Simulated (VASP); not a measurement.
# HoN (Fm-3m) in VASP: single point with LDA+U

Aim: the single point of HoN with LDA+U.

Program: VASP 6.6.1. These are calculated values, not measurements. Logs are shortened: lines on timing, memory, paths and dates and some standing lists are left out, and cuts for length are marked.

## 1. The cell of the first run

It takes space group Fm-3m (No. 225, cubic). Conventional cell: a = 4.870 Å, b = 4.870 Å, c = 4.870 Å, α = 90.00°, β = 90.00°, γ = 90.00°. Ho (site symmetry m-3m) has 6 N at 2.44 Å within 3.2 Å. Within 3.2 Å of N (site symmetry m-3m) lie 6 Ho at 2.44 Å.

## 2. Single point, LDA+U, collinear spin

Contents of INCAR:

```
ALGO = Normal
EDIFF = 1E-6
ENCUT = 600
GGA = CA
GGA_COMPAT = False
ISIF = 2
ISMEAR = 0
ISPIN = 2
LASPH = True
LCHARG = True
LDAU = True
LDAUJ = 0 0
LDAUL = 3 -1
LDAUPRINT = 1
LDAUTYPE = 2
LDAUU = 5 0
LELF = True
LMAXMIX = 6
LORBIT = 11
LREAL = False
LVHAR = True
LWAVE = False
MAGMOM = 4.35 -0.04
NBANDS = 24
NELM = 200
PREC = Accurate
SIGMA = 0.05
```

Contents of KPOINTS:

```
k-points
0
Gamma
  7 7 7
```

Contents of POSCAR:

```
HoN
1.0
    0.0000000000      2.4350020900      2.4350020900
    2.4350020900      0.0000000000      2.4350020900
    2.4350020900      2.4350020900      0.0000000000
Ho N
1 1
Direct
    0.5000000000      0.5000000000      0.5000000000
    0.0000000000      0.0000000000      0.0000000000
```

Potentials or basis: VASP PAW PBE potentials, release 64 (Ho, N).

Run with:

```
$ cat potpaw_PBE.64/Ho/POTCAR potpaw_PBE.64/N/POTCAR > POTCAR
$ mpirun -np 1 vasp_std > vasp.out
```

OUTCAR:

```text
EDIFF = 1E-6
   ENCUT = 600
   GGA = CA
   ISIF = 2
   ISMEAR = 0
   ISPIN = 2
   LASPH = True
   LORBIT = 11
   LREAL = False
   NELM = 200
   PREC = Accurate

 ion  position               nearest neighbor table
   1  0.500  0.500  0.500-   2 2.44   2 2.44   2 2.44   2 2.44   2 2.44   2 2.44
   2  0.000  0.000  0.000-   1 2.44   1 2.44   1 2.44   1 2.44   1 2.44   1 2.44

  LATTYP: Found a face centered cubic cell.
 ALAT       =     4.8700041800

  Lattice vectors:

 A1 = (   0.0000000000,   2.4350020900,   2.4350020900)
 A2 = (   2.4350020900,   0.0000000000,   2.4350020900)
 A3 = (   2.4350020900,   2.4350020900,   0.0000000000)

Analysis of symmetry for initial positions (statically):
=====================================================================
 Subroutine PRICEL returns:
 Original cell was already a primitive cell.

 Routine SETGRP: Setting up the symmetry group for a
 face centered cubic supercell.

 Subroutine GETGRP returns: Found 48 space group operations
 (whereof 48 operations were pure point group operations)
 out of a pool of 48 trial point group operations.

The static configuration has the point symmetry O_h .

Analysis of symmetry for dynamics (positions and initial velocities):
=====================================================================
 Subroutine PRICEL returns:
 Original cell was already a primitive cell.

 Routine SETGRP: Setting up the symmetry group for a
 face centered cubic supercell.

 Subroutine GETGRP returns: Found 48 space group operations
 (whereof 48 operations were pure point group operations)
 out of a pool of 48 trial point group operations.

The dynamic configuration has the point symmetry O_h .

Analysis of structural, dynamic, and magnetic symmetry:
=====================================================================
 Subroutine PRICEL returns:
 Original cell was already a primitive cell.

 Routine SETGRP: Setting up the symmetry group for a
 face centered cubic supercell.

 Subroutine GETGRP returns: Found 48 space group operations
 (whereof 48 operations were pure point group operations)
[... 175 lines left out ...]
  o =  0.9929  v = -0.0000 -0.0000  0.0000 -0.0000  0.0017 -1.0000  0.0013  0.0000  0.0000  0.0000  0.0000  0.0000  0.0000  0.0000      0.0000  0.0000  0.0000  0.0000  0.0000  0.0000  0.0000  0.0000  0.0000  0.0000  0.0000  0.0000  0.0000  0.0000
  o =  0.9948  v = -0.7906 -0.0000 -0.6124  0.0000 -0.0001  0.0000  0.0001  0.0000  0.0000  0.0000  0.0000  0.0000  0.0000  0.0000      0.0000  0.0000  0.0000  0.0000  0.0000  0.0000  0.0000  0.0000  0.0000  0.0000  0.0000  0.0000  0.0000  0.0000
  o =  0.9948  v =  0.0001 -0.0000  0.0001 -0.0125 -0.6123 -0.0000  0.7905  0.0000  0.0000  0.0000  0.0000  0.0000  0.0000  0.0000      0.0000  0.0000  0.0000  0.0000  0.0000  0.0000  0.0000  0.0000  0.0000  0.0000  0.0000  0.0000  0.0000  0.0000
  o =  0.9948  v =  0.0000 -0.0000  0.0000  0.9999 -0.0077 -0.0000  0.0099  0.0000  0.0000  0.0000  0.0000  0.0000  0.0000  0.0000      0.0000  0.0000  0.0000  0.0000  0.0000  0.0000  0.0000  0.0000  0.0000  0.0000  0.0000  0.0000  0.0000  0.0000

 number of electron      26.0000004 magnetization       3.9814784

 Free energy of the ion-electron system (eV)
  ---------------------------------------------------
  ext. energy  EPLUGINS =         0.00000000
  ---------------------------------------------------
  free energy    TOTEN  =       -17.12869714 eV

  energy without entropy =      -17.12387064  energy(sigma->0) =      -17.12628389

 E-fermi :   2.9029     XC(G=0): -12.3379

 val. band max:        2.8906742049   @ k =   0.4286   0.1429   0.0000
 cond. band min:       2.9040629617   @ k =   0.2857   0.0000   0.0000
 fundamental gap:      0.0133887568
 Fermi energy:         2.9029302002

 spin component 1

 k-point     1 :       0.0000    0.0000    0.0000
  band No.  band energies     occupation
      1     -43.5104      1.00000
      2     -18.2155      1.00000
      3     -18.2155      1.00000
      4     -18.2155      1.00000
      5     -10.0813      1.00000
      6      -1.4527      1.00000
[... 529 lines left out ...]
     23      17.5032      0.00000
     24      20.0360      0.00000
 Fermi energy:         2.9029302002

 spin component 2

 k-point     1 :       0.0000    0.0000    0.0000
  band No.  band energies     occupation
      1     -42.0088      1.00000
      2     -17.1065      1.00000
      3     -17.1065      1.00000
      4     -17.1065      1.00000
      5      -9.8363      1.00000
      6       1.1565      1.00000
[... 529 lines left out ...]
     23      18.0341      0.00000
     24      20.5871      0.00000

------------------------ aborting loop because EDIFF is reached ----------------------------------------

  FORCE on cell =-STRESS in cart. coord.  units (eV):
  Direction    XX          YY          ZZ          XY          YZ          ZX
  --------------------------------------------------------------------------------------
  -------------------------------------------------------------------------------------
  Total       -1.2591996     -1.2591996     -1.2591996     -0.0000000      0.0000000      0.0000000
  in kB      -69.8678112    -69.8678112    -69.8678112     -0.0000000      0.0000000      0.0000000
  external PRESSURE =     -69.8678112 kB  Pullay stress =       0.0000000 kB

 VOLUME and BASIS-vectors are now :
 -----------------------------------------------------------------------------
  energy-cutoff  :      600.00
  volume of cell :       28.88
      direct lattice vectors                 reciprocal lattice vectors
     0.000000000  2.435002090  2.435002090    -0.205338633  0.205338633  0.205338633
     2.435002090  0.000000000  2.435002090     0.205338633 -0.205338633  0.205338633
     2.435002090  2.435002090  0.000000000     0.205338633  0.205338633 -0.205338633

 POSITION                                       TOTAL-FORCE (eV/Angst)
 -----------------------------------------------------------------------------------
      2.43500      2.43500      2.43500        -0.000000      0.000000     -0.000000
      0.00000      0.00000      0.00000         0.000000     -0.000000      0.000000
 -----------------------------------------------------------------------------------
    total drift:                                0.000000      0.000000      0.000000

  FREE ENERGIE OF THE ION-ELECTRON SYSTEM (eV)
  ---------------------------------------------------
  free  energy   TOTEN  =       -17.1286971350 eV

  energy  without entropy=      -17.1238706356  energy(sigma->0) =      -17.12628389

 total charge

# of ion       s       p       d       f       tot
--------------------------------------------------
    1        2.071   5.789   0.532  10.174  18.566
    2        1.233   2.369   0.000   0.000   3.601
--------------------------------------------------
tot          3.303   8.158   0.532  10.174  22.167

 magnetization (x)

# of ion       s       p       d       f       tot
--------------------------------------------------
    1        0.002  -0.019   0.031   3.720   3.733
    2        0.002   0.116   0.000   0.000   0.118
--------------------------------------------------
tot          0.004   0.097   0.031   3.720   3.852
```

It took 2.7 min on 1 thread of Intel Xeon 8481C, shared host; peak memory 0.18 GiB.

Results:

```
Free energy                                           : -17.1287 eV
Pressure                                              : -7.0 GPa
Band gap on the k mesh                                : zero (filled and empty bands overlap)
Net moment                                            : 3.98 μB per cell
Site moments                                          : Ho +3.73; N +0.12 μB
Valence electrons inside the program's atomic spheres : Ho 18.57; N 3.60
```

Levels at points of the mesh, in eV from the Fermi level:
Spin up:
| k point | band 11 | band 12 | band 13 | band 14 | band 15 | band 16 | band 17 | band 18 | band 19 | band 20 |
| --- | --- | --- | --- | --- | --- | --- | --- | --- | --- | --- |
| (0.00, 0.00, 0.00) | -4.14 | -3.83 | 0.26 | 0.26 | 0.26 | 3.50 | 3.50 | 3.50 | 3.96 | 5.77 |
Spin down:
| k point | band 6 | band 7 | band 8 | band 9 | band 10 | band 11 | band 12 | band 13 | band 14 | band 15 |
| --- | --- | --- | --- | --- | --- | --- | --- | --- | --- | --- |
| (0.00, 0.00, 0.00) | -1.75 | -1.26 | -1.26 | -1.26 | 1.35 | 1.35 | 1.35 | 3.85 | 3.85 | 3.85 |

Eigenvalues of the final occupation matrices:
| site | spin | trace | eigenvalues |
| --- | --- | --- | --- |
| site 1 f | 1 | 6.95 | 0.99 0.99 0.99 0.99 0.99 0.99 0.99 |
| site 1 f | 2 | 3.23 | 0.00 0.00 0.00 0.75 0.75 0.75 0.98 |

Caveat: the magnetic or orbital state may not be the lowest; the cell stands under tension; the PAW data sets were made with another functional, which shifts forces and pressure a little; spin-orbit coupling is left out, which moves the levels of the heavy elements.
